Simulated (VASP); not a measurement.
OSZICAR of a VASP run on Cr (bcc, two-atom cubic cell):

**OSZICAR**
```
       N       E                     dE             d eps       ncg     rms          rms(c)
DAV:   1     0.219314700426E+03    0.21931E+03   -0.13705E+04  2688   0.175E+03
DAV:   2    -0.163571698388E+02   -0.23567E+03   -0.23353E+03  2856   0.490E+02
DAV:   3    -0.240323457584E+02   -0.76752E+01   -0.75955E+01  3496   0.101E+02
DAV:   4    -0.241336992076E+02   -0.10135E+00   -0.10134E+00  3224   0.116E+01
DAV:   5    -0.241360877860E+02   -0.23886E-02   -0.23886E-02  3512   0.146E+00    0.206E+01
DAV:   6    -0.205519718836E+02    0.35841E+01   -0.19772E+01  2808   0.544E+01    0.264E+00
DAV:   7    -0.205128178778E+02    0.39154E-01   -0.18845E-01  2904   0.492E+00    0.160E+00
DAV:   8    -0.204863227836E+02    0.26495E-01   -0.23339E-02  3448   0.222E+00    0.181E-01
DAV:   9    -0.204861545973E+02    0.16819E-03   -0.22610E-03  3096   0.498E-01    0.938E-02
DAV:  10    -0.204861667874E+02   -0.12190E-04   -0.12379E-04  3624   0.123E-01    0.444E-02
DAV:  11    -0.204861489622E+02    0.17825E-04   -0.12556E-04  2856   0.138E-01    0.334E-03
DAV:  12    -0.204861490533E+02   -0.91042E-07   -0.11306E-06  3200   0.122E-02    0.189E-03
DAV:  13    -0.204861500810E+02   -0.10278E-05   -0.30602E-08  1464   0.142E-03    0.117E-03
DAV:  14    -0.204861501491E+02   -0.68110E-07   -0.82859E-09  1352   0.927E-04
   1 F= -.20210014E+02 E0= -.20210074E+02  d E =-.202100E+02
       N       E                     dE             d eps       ncg     rms          rms(c)
DAV:   1    -0.205089508149E+02   -0.22801E-01   -0.55456E-01  2784   0.112E+01    0.142E+00
DAV:   2    -0.204842085524E+02    0.24742E-01   -0.16531E-01  2840   0.464E+00    0.255E-01
DAV:   3    -0.204836868338E+02    0.52172E-03   -0.18958E-03  2752   0.581E-01    0.138E-01
DAV:   4    -0.204834808941E+02    0.20594E-03   -0.44504E-04  2808   0.264E-01    0.255E-02
DAV:   5    -0.204834742028E+02    0.66912E-05   -0.98759E-05  2856   0.122E-01    0.157E-02
DAV:   6    -0.204834697171E+02    0.44858E-05   -0.20562E-05  2832   0.506E-02    0.240E-03
DAV:   7    -0.204834701426E+02   -0.42548E-06   -0.67639E-07  3784   0.738E-03    0.236E-03
DAV:   8    -0.204834702049E+02   -0.62318E-07   -0.53039E-08  1360   0.273E-03
   2 F= -.20209582E+02 E0= -.20209665E+02  d E =0.431491E-03
       N       E                     dE             d eps       ncg     rms          rms(c)
DAV:   1    -0.204966013266E+02   -0.13131E-01   -0.24067E-01  2792   0.745E+00    0.917E-01
DAV:   2    -0.204858600802E+02    0.10741E-01   -0.72723E-02  2840   0.305E+00    0.161E-01
DAV:   3    -0.204856209895E+02    0.23909E-03   -0.91537E-04  2744   0.399E-01    0.860E-02
DAV:   4    -0.204855363114E+02    0.84678E-04   -0.18931E-04  2832   0.173E-01    0.163E-02
DAV:   5    -0.204855353469E+02    0.96455E-06   -0.34961E-05  2848   0.714E-02    0.846E-03
DAV:   6    -0.204855361503E+02   -0.80343E-06   -0.64191E-06  2848   0.268E-02    0.194E-03
DAV:   7    -0.204855356112E+02    0.53909E-06   -0.23672E-07  2712   0.375E-03    0.120E-03
DAV:   8    -0.204855355932E+02    0.17970E-07   -0.18629E-08  1344   0.125E-03
   3 F= -.20210173E+02 E0= -.20210241E+02  d E =-.159760E-03
```

Problem. Which electronic solver shows in the log?

Solution. It is blocked Davidson (ALGO = Normal, or the opening steps of other solvers). The INCAR had ALGO = Normal.

Problem. How was spin treated?

Solution. Without spin polarisation: there is no mag entry.

Problem. Can the final energy be trusted as converged?

Solution. The run converged. It stopped with EDIFF = 1E-7, NELM = 100, NSW = 40 and EDIFFG = -0.01 after 3 ionic steps (PBEsol GGA, plane waves, VASP's PBE PAW potentials (set 64)).

The solid is bcc Cr in its two-atom cubic cell, which could hold antiferromagnetic order. This run relaxes it under an external pressure of 2 GPa. Symmetry was kept, so distortions that lower it aren't found. The run is not spin-polarised, so no magnetic state was tried.
